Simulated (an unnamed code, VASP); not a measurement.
**Cross-check of SnPtSe2S2 (1T-SnSSe under 1T-PtSSe, AC) between VASP and the unnamed code**

Wanted: the spread between two codes on one cell, functional and k mesh. Of the first pair: The structure shown is the start of the unnamed-code relaxation below; VASP solves that cell, so the two are compared at the walk's first step.

Method: plane waves, with VASP 6.6.1 beside it; PBE with D3(BJ), in the unnamed code.

### Step 1. Set-up

The cell holds 6 atoms: 2 Se, 1 Sn, 2 S and 1 Pt. Its edges and angles: a = 3.723 Å, b = 3.723 Å, c = 45.420 Å, α = 90.0°, β = 90.0°, γ = 120.0°. Vacuum lies along c.

### Step 2. The unnamed code: relaxation, PBE with D3(BJ)

The unnamed code runs on its default PAW (the set named soft_2) files.

The two programs are compared at the cell with which this relaxation starts, whose forces are those of its first step.

input.yaml reads:

```yaml
crystal:
  lattice:
    - [3.7225, 0.0, 0.0]
    - [-1.86125, 3.2237795656, 0.0]
    - [0.0, 0.0, 45.4202786646]
  atoms:
    - { symbol: Se, position: [0.6666666667, 0.3333333333, 0.4205170149] }
    - { symbol: Sn, position: [0.0, 0.0, 0.4459119236] }
    - { symbol: S, position: [0.3333333333, 0.6666666667, 0.4656041671] }
    - { symbol: Se, position: [0.3333333333, 0.6666666667, 0.5327547899] }
    - { symbol: Pt, position: [0.6666666667, 0.3333333333, 0.5597907415] }
    - { symbol: S, position: [0.0, 0.0, 0.5794829851] }
  periodic: [true, true, false]
kpoints:
  mp_grid: { grid: [12, 12, 1] }
hamiltonian:
  xc: pbe
  dispersion: d3bj
scf:
  occupations: { method: fermi_dirac, width: 0.05 }
  convergence: { dr2_threshold: 1.0e-09 }
relax:
  f_tol: 0.004
  max_steps: 90
  cell: {}
output:
  write_potential: true
  write_density: true
  volumetric_format: npy
```

Command:

```bash
$ dft run input.yaml --threads 2 --pin off --max-ram 4096MiB --backend cpu --events-out ev --progress --plain --runs-dir out
```

Numbers of over 12 decimals in the logs are rounded to 6 here.

The log of the run:

```text
Warning: relax.cell: scf.convergence.dr2_threshold = 1e-9 eV is looser than the 2.02334947118e-10 eV advised for a relaxation that steers and ends on the stress (1e-10 eV for each atom of the cell: 6, times the square of relax.cell.stress_2d_tol = 0.05 N/m over 17.2 Å (the atoms' height at the walk's start and 5 Å past either face), 2.904e-2 GPa, over a crystal's default 0.05). What an SCF threshold leaves in a stress goes as its square root, and in the free energy as the threshold itself, and one threshold admits the most on a small cell: [figures from the program's tests cut] Set scf.convergence.dr2_threshold to 2.02334947118e-10 eV or tighter. [rest of the remark cut]
Engine: dft, x86_64-unknown-linux-gnu
Pseudopotentials: kind: paw
Pseudopotential: Se, paw, valence charge 16, recommended cutoff 420 eV (normal), Se.paw
Pseudopotential: Sn, paw, valence charge 14, recommended cutoff 420 eV (normal), Sn.paw
Pseudopotential: S, paw, valence charge 6, recommended cutoff 420 eV (normal), S.paw
Pseudopotential: Pt, paw, valence charge 18, recommended cutoff 420 eV (normal), Pt.paw
Functional definition: PBE
  parameter kappa = 0.804
  parameter beta = 0.066725
  exchange = pbe_x(kappa = kappa, mu = beta*pi^2/3)
  correlation = pbe_c(beta = beta)
Crystal: 6 atoms, lattice volume = 545.067 Å³
Basis set: ecut = 420 eV, 10723 PW (Γ), exchange–correlation on 50×50×640 points (8 copies of the dense FFT grid, shifted against one another)
Bands: 46, of which v1, the nominal top of the filled ones, is band 38 counted from 1 (37 counted from 0)
Symmetry: 6 space group operations
Space group: P3m1 (ITA 156), of the structure as read, at distance tolerance 8.2e-5 Å
k-points: 19 of 144 (time reversal used)
Non-local potential: Se, projectors of the file, l = 0: 2, l = 1: 2, l = 2: 3, l = 3: 1
Non-local potential: Sn, projectors of the file, l = 0: 2, l = 1: 2, l = 2: 2, l = 3: 2
Non-local potential: S, projectors of the file, l = 0: 2, l = 1: 2, l = 2: 2
Non-local potential: Pt, projectors of the file, l = 0: 3, l = 1: 2, l = 2: 2, l = 3: 1
PAW form: soft (Blöchl's): semilocal exchange-correlation on the pseudo side does not see the compensation charge
PAW one-centre angular grid: Se, 590 points (default); XC on 64 Gauss nodes
PAW one-centre angular grid: Sn, 590 points (default); XC on 64 Gauss nodes
PAW one-centre angular grid: S, 110 points (default); XC on 64 Gauss nodes
PAW one-centre angular grid: Pt, 590 points (default); XC on 64 Gauss nodes
Initial density: superposition of atomic densities (neutral atoms: chi_scale 0, normalization atom), corrected by the library's trained network
Initial wavefunctions: pseudopotential atomic-orbital guess
Functional: x = pbe(κ = 0.804, μ = 0.219515), c = pbe(β = 0.066725)
SCF iter   1: F=—  HF=-31289.685440 eV  |F-HF|=—  |Δ(HF+E_count)|=         —  Δρ=2.56e-3  dr2=1.07e-1  ethr=1.77e-3  ⟨swp⟩=20.1  Hψ=6571  notcnv=0  defer=8
preconditioner: auto → Resta (q_TF=auto, 1.965 Å⁻¹)  ε∞=1.9  [insulator: Δε(μ)=0.681 eV  Ē_g=10.106 eV  σ=0.050 eV  W_gap=1.00  n_scr=46 (ndim 8)  ℏωp=9.8 eV  f_vac=0.762  D(μ)=0.00/eV (n_scr^D=0)  ε∞_Penn≈1.9  vacuum switching on, ρ_ref=7.4e-3 e/Å³]
SCF iter   2: F=—  HF=-31289.679728 eV  |F-HF|=—  |Δ(HF+E_count)|=   5.71e-3  Δρ=2.17e-3  dr2=1.69e-1  ethr=1.41e-4  ⟨swp⟩=4.6  Hψ=2157  notcnv=0  defer=33
preconditioner: auto → LDOS  [insulator: Δε(μ)=0.178 eV  Ē_g=9.970 eV  σ=0.050 eV  W_gap=0.55  n_scr=46 (ndim 8)  ℏωp=9.8 eV  f_vac=0.762  D(μ)=0.18/eV (n_scr^D=2)  ε∞_Penn≈2.0  β→1.0]
SCF iter   3: F=—  HF=-31289.678397 eV  |F-HF|=—  |Δ(HF+E_count)|=   1.33e-3  Δρ=1.79e-3  dr2=8.37e-2  ethr=1.41e-4  ⟨swp⟩=4.2  Hψ=1670  notcnv=0  defer=33
SCF iter   4: F=—  HF=-31289.665739 eV  |F-HF|=—  |Δ(HF+E_count)|=   1.27e-2  Δρ=5.19e-4  dr2=5.22e-3  ethr=1.10e-4  ⟨swp⟩=2.6  Hψ=1431  notcnv=0  defer=35
SCF iter   5: F=—  HF=-31289.664805 eV  |F-HF|=—  |Δ(HF+E_count)|=   9.34e-4  Δρ=1.57e-4  dr2=6.45e-4  ethr=6.87e-6  ⟨swp⟩=3.2  Hψ=1529  notcnv=0  defer=35
SCF iter   6: F=—  HF=-31289.664730 eV  |F-HF|=—  |Δ(HF+E_count)|=   7.46e-5  Δρ=4.43e-5  dr2=1.91e-5  ethr=8.48e-7  ⟨swp⟩=3.0  Hψ=1510  notcnv=0  defer=35
SCF iter   7: F=—  HF=-31289.664742 eV  |F-HF|=—  |Δ(HF+E_count)|=   1.16e-5  Δρ=1.63e-5  dr2=2.85e-6  ethr=2.52e-8  ⟨swp⟩=3.3  Hψ=1918  notcnv=0  defer=35
[...]
Initial wavefunctions: pseudopotential atomic-orbital guess (no wavefunctions were taken with the density)
iter 1 solved again at ethr=5.77e-7 eV; its pass at ethr=3.10e-3 eV (dr2=4.39e-4 eV) is discarded
SCF iter   1: F=—  HF=-31293.350247 eV  |F-HF|=—  |Δ(HF+E_count)|=         —  Δρ=1.61e-5  dr2=2.31e-7  ethr=5.77e-7  ⟨swp⟩=5.5  Hψ=9267  notcnv=0
eigensolver tolerance schedule: the retry pair's looser diagonalisation over-reported the residual by 1902.04 of it (diagonalisation noise at 0.55 of the residual, at the tolerance the schedule requests for it); recorded, not acted on — ethr = c·dr2/N_el stays at c = 1.0e-1
preconditioner: auto → LDOS  [insulator: Δε(μ)=0.333 eV  Ē_g=9.107 eV  σ=0.050 eV  W_gap=0.90  n_scr=34 (ndim 8)  ℏωp=9.9 eV  f_vac=0.723  D(μ)=0.16/eV (n_scr^D=2)  ε∞_Penn≈2.2  β→1.0]
SCF iter   2: F=—  HF=-31293.350239 eV  |F-HF|=—  |Δ(HF+E_count)|=   7.89e-6  Δρ=4.61e-6  dr2=1.53e-7  ethr=3.03e-10  ⟨swp⟩=5.2  Hψ=3049  notcnv=0
SCF iter   3: F=—  HF=-31293.350239 eV  |F-HF|=—  |Δ(HF+E_count)|=   4.59e-8  Δρ=1.87e-6  dr2=7.42e-8  ethr=2.02e-10  ⟨swp⟩=2.7  Hψ=1711  notcnv=0
SCF iter   4: F=—  HF=-31293.350239 eV  |F-HF|=—  |Δ(HF+E_count)|=   6.09e-9  Δρ=6.51e-7  dr2=7.33e-9  ethr=9.76e-11  ⟨swp⟩=2.6  Hψ=1320  notcnv=0
SCF iter   5: F=-31293.350239 eV  HF=-31293.350239 eV  |F-HF|=8.73e-10  |Δ(HF+E_count)|=  1.16e-10  Δρ=2.12e-7  dr2=5.73e-10  ethr=1.32e-12  ⟨swp⟩=14.5  Hψ=8073  notcnv=0
SCF 10 converged in 5 iterations: F = -31293.350239 eV  dr2 = 5.73e-10
relax step  10: F+E_penalty+E_count = -31293.35023920 eV  Δ(F+E_penalty+E_count) = +6.587e-4 eV  max|allowed force component| = 1.622e-3 eV/Å  Δτ_max = 0.0000 Å  P = -0.042 N/m  Ω = 532.952 Å³  fix = [c, alpha, beta]  reactions: c -0.000 N/m  stress off target by 4.19e-2 N/m on what of the cell is left free  SCF on the basis re-selected at this cell (its energy is not comparable with the rows above)  (5 SCF iters)
basis re-selected at this cell: Δ(F+E_penalty+E_count) = +6.587e-4 eV, ΔP = -0.027 N/m vs the last step (what re-selecting the basis moved, of the pressure what is left beyond the Pulay correction that the steps carried, after the strain that the cell walked since its last selection, with what the two solves' SCF thresholds leave and, on support functions, any second-order correction that the steps lacked; it is no m [...]
WARN: The output density's exchange-correlation potential varies sharply where the density is thin. Do not read a vacuum level from v_tot or v_xc, or from such a field of the output density. On a cell that repeats whose density bears no net charge and no dipole along the vacuum's axis use v_es (v_loc + v_h of the components); under efield.dipole_correction with no amplitude use v_es + v_field, which holds any externa [...]
SCF converged after 5 iterations
Free energy (F): -31293.350239 eV
Harris-Foulkes:  -31293.350239 eV  (|F-HF|=8.73e-10)
Internal energy: -31293.348209 eV  (E = F + TS)
E sigma→0 (E₀):  -31293.349224 eV
Entropy (-TS):   -0.002030 eV (-0.338 meV/atom)
Fermi energy:    -5.606964 eV
--- Per-component energies (eV) ---
  E_band       = -2315.586651
  E_kinetic    = 1273.543273
  E_local      = -339810.512213  (includes V_loc(G=0)·N_el)
  E_nonlocal   = -965.677982
  E_hartree    = 169089.765741
  E_xc         = -1044.706509
  E_vxc        = -767.566498  (∫ρ·V_xc dr)
  E_paw        = -18619.102334  (= ΣΔE_a)
  E_vpaw       = -224.910038  (= ΣTr[D̂ρ^β])
  E_aug_tail   = -0.000987  (compensation charges beyond the density's cutoff)
  E_ewald      = 158785.133989
  E_disp       = -1.791188  (pairwise vdW)
  E_smearing   = -0.002030  (= −TS)
  E_closure    = 0.000000  (closes the sum)
  Σ components = -31293.350239   (vs F -31293.350239, Δ=0.00e0)
--- Forces (eV/Å), atoms counted from 1 ---
  atom   1  Se     0.00000000     0.00000000    -0.00135660
  atom   2  Sn    -0.00000000     0.00000000     0.00010824
  atom   3  S     -0.00000000    -0.00000000     0.00147890
  atom   4  Se    -0.00000000     0.00000000     0.00162149
  atom   5  Pt     0.00000000     0.00000000    -0.00098886
  atom   6  S      0.00000000     0.00000000    -0.00086768
  max |Σ_I F_I| component: 4.51e-6 eV/Å
--- 2D stress c σ (N/m, compression-positive) ---
       -0.041939      -0.000000      -0.000000
       -0.000000      -0.041939      -0.000000
       -0.000000      -0.000000      -0.000000
  P = ½ c Tr σ = -0.0419 N/m
--- Band table (eV; the first three rows and the last of 19) ---
  k-point 0: bands = [... 34 lower, -6.2804, -6.2804, -6.0698, -6.0698, -4.4208, -2.9020, -2.8375, -2.8375, ... 4 higher]
  k-point 1: bands = [... 34 lower, -6.3117, -6.2698, -6.0514, -5.9400, -4.1013, -3.2885, -2.9512, -2.4589, ... 4 higher]
  k-point 2: bands = [... 34 lower, -6.4128, -6.1080, -6.0873, -5.8643, -4.0663, -3.8971, -3.1594, -2.1978, ... 4 higher]
  k-point 18: bands = [... 34 lower, -7.6651, -7.4287, -6.8205, -6.6257, -4.5313, -4.1337, -3.7077, -1.1379, ... 4 higher]
  the weakly bound empty levels are not read free of the cell's end (no_gap_told)
--- Relaxed structure (9 steps of the walk, 9 accepted, 1 SCFs on fresh bases) ---
  F+E_penalty+E_count = -31293.35023920 eV   max|allowed force component| = 1.622e-3 eV/Å   (the final SCF, on the basis selected at the relaxed cell)
  cell:  # Å, volume = 532.9519 Å³
    - [3.680898, -1.539581181862468e-18, 0]
    - [-1.840449, 3.187751, 0]
    - [0, 0, 45.4202786646]
  atoms:
    - { symbol: Se, position: [0.666667, 0.333333, 0.395039] }
    - { symbol: Sn, position: [-1.9943467056259998e-17, 0, 0.431190] }
    - { symbol: S, position: [0.333333, 0.666667, 0.463899] }
    - { symbol: Se, position: [0.333333, 0.666667, 0.543296] }
    - { symbol: Pt, position: [0.666667, 0.333333, 0.572235] }
    - { symbol: S, position: [2.5629728198172898e-17, 0, 0.598403] }
```

Wall time 9.1 min (2 threads of Intel Xeon at 2.50GHz (Skylake/Cascade Lake), shared host); peak memory 0.98 GiB.

In the SCF lines HF is the Harris–Foulkes energy and dr2 the Hartree energy of the density residual, in eV; the loop may stop once dr2 is under the threshold and the program's other checks hold. Hψ counts applications of the Hamiltonian.

### Step 3. VASP: single point, PBE with D3(BJ), start cell, pair 1

The same cell, functional, mesh and smearing now go to VASP, with its own data sets.

Lines of VASP's logs that name or quote its potential files are left out.

INCAR reads:

```
SYSTEM = SnPtSe2S2
PREC = Accurate
ENCUT = 400
EDIFF = 1E-06
NELM = 120
ISMEAR = -1
SIGMA = 0.05
LREAL = .FALSE.
ALGO = Normal
GGA = PE
IVDW = 12
NBANDS = 30
LASPH = .TRUE.
LORBIT = 11
LWAVE = .FALSE.
LCHARG = .FALSE.
ISIF = 2
LDIPOL = .TRUE.
IDIPOL = 3
DIPOL = 0.5 0.5 0.501
LVHAR = .TRUE.
GGA_COMPAT = .FALSE.
EFERMI = MIDGAP
NELMDL = -8
KPAR = 2
```

POSCAR reads:

```
SnPtSe2S2
1.0
    3.7225000000      0.0000000000      0.0000000000
   -1.8612500000      3.2237800000      0.0000000000
    0.0000000000      0.0000000000     45.4202790000
Se Sn S Pt
2 1 2 1
Direct
    0.6666666150      0.3333332299      0.4205170118
    0.3333332299      0.6666664599      0.5327547856
    0.0000000000      0.0000000000      0.4459119241
    0.3333332299      0.6666664599      0.4656041633
    0.0000000000      0.0000000000      0.5794829882
    0.6666666150      0.3333332299      0.5597907270
```

KPOINTS reads:

```
Automatic mesh
0
Gamma
12 12 1
0 0 0
```

PAW data sets: Se, Sn_d, S and Pt (PBE family, release 64).

Command:

```bash
$ mpirun -np 2 vasp_std
```

The log of the run:

```text
[banner, memory and clock lines left out]
running    2 mpi-ranks, on    1 nodes
 distrk:  each k-point on    1 cores,    2 groups
 distr:  one band on    1 cores,    1 groups

 POSCAR found type information on POSCAR SeSnS Pt
 POSCAR found :  4 types and       6 ions
 LDA part: xc-table for (Slater+PW92), standard interpolation
 POSCAR, INCAR and KPOINTS ok, starting setup
 FFT: planning ... GRIDC
 FFT: planning ... GRID_SOFT
 FFT: planning ... GRID
 WAVECAR not read
 entering main loop
       N       E                     dE             d eps       ncg     rms          rms(c)
DAV:   1     0.387154839978E+03    0.38715E+03   -0.16163E+04  1316   0.101E+03
DAV:   2     0.274935565108E+02   -0.35966E+03   -0.34729E+03  1592   0.236E+02
DAV:   3    -0.233968577641E+02   -0.50890E+02   -0.50034E+02  1480   0.109E+02
DAV:   4    -0.251208985261E+02   -0.17240E+01   -0.17038E+01  1480   0.234E+01
DAV:   5    -0.251727203856E+02   -0.51822E-01   -0.51746E-01  1622   0.358E+00
DAV:   6    -0.251741152036E+02   -0.13948E-02   -0.13946E-02  1606   0.587E-01
DAV:   7    -0.251741545713E+02   -0.39368E-04   -0.39367E-04  1678   0.858E-02
DAV:   8    -0.251741553654E+02   -0.79414E-06   -0.79401E-06  1458   0.116E-02    0.213E+01
DAV:   9    -0.235876153401E+02    0.15865E+01   -0.68383E+00  1256   0.228E+01    0.139E+01
DAV:  10    -0.235033116911E+02    0.84304E-01   -0.31649E+00  1280   0.144E+01    0.528E+00
DAV:  11    -0.233199382412E+02    0.18337E+00   -0.45371E-01  1308   0.643E+00    0.145E+00
DAV:  12    -0.233134836485E+02    0.64546E-02   -0.10465E-01  1344   0.219E+00    0.587E-01
DAV:  13    -0.233122096792E+02    0.12740E-02   -0.17040E-02  1326   0.779E-01    0.317E-01
DAV:  14    -0.233123139438E+02   -0.10426E-03   -0.18204E-03  1448   0.281E-01    0.156E-01
[...]
DAV:  20    -0.233128400855E+02   -0.52168E-04   -0.37072E-06  1148   0.732E-03    0.224E-03
DAV:  21    -0.233129182154E+02   -0.78130E-04   -0.90941E-06  1118   0.774E-03    0.364E-03
DAV:  22    -0.233129444025E+02   -0.26187E-04   -0.14357E-06  1062   0.340E-03    0.183E-03
DAV:  23    -0.233129633786E+02   -0.18976E-04   -0.10510E-06   952   0.265E-03    0.121E-03
DAV:  24    -0.233129702013E+02   -0.68226E-05   -0.20425E-07   926   0.165E-03    0.905E-04
DAV:  25    -0.233129742525E+02   -0.40513E-05   -0.76926E-08   858   0.120E-03    0.386E-04
DAV:  26    -0.233129776163E+02   -0.33637E-05   -0.76443E-08   840   0.979E-04    0.546E-04
DAV:  27    -0.233129782937E+02   -0.67738E-06   -0.19485E-08   816   0.550E-04
   1 F= -.25335812E+02 E0= -.25335602E+02  d E =-.420523E-03
```

(Part 1 of 2 ends here.)

[Lines on the potential files, build, host, timing and source positions are cut from VASP's logs without a mark.]

[Logs are printed without paths, hosts, clocks, repeated set-up lines and the standing remarks that a program may print on its own settings, such as how far it seeks lower states.]

[Hosts, paths, dates, database ids (printed as entryN), source tags and the programs' standing remarks are cut or masked in the printed files.]

[VASP runs that did not converge can be left out without a line of their own.]
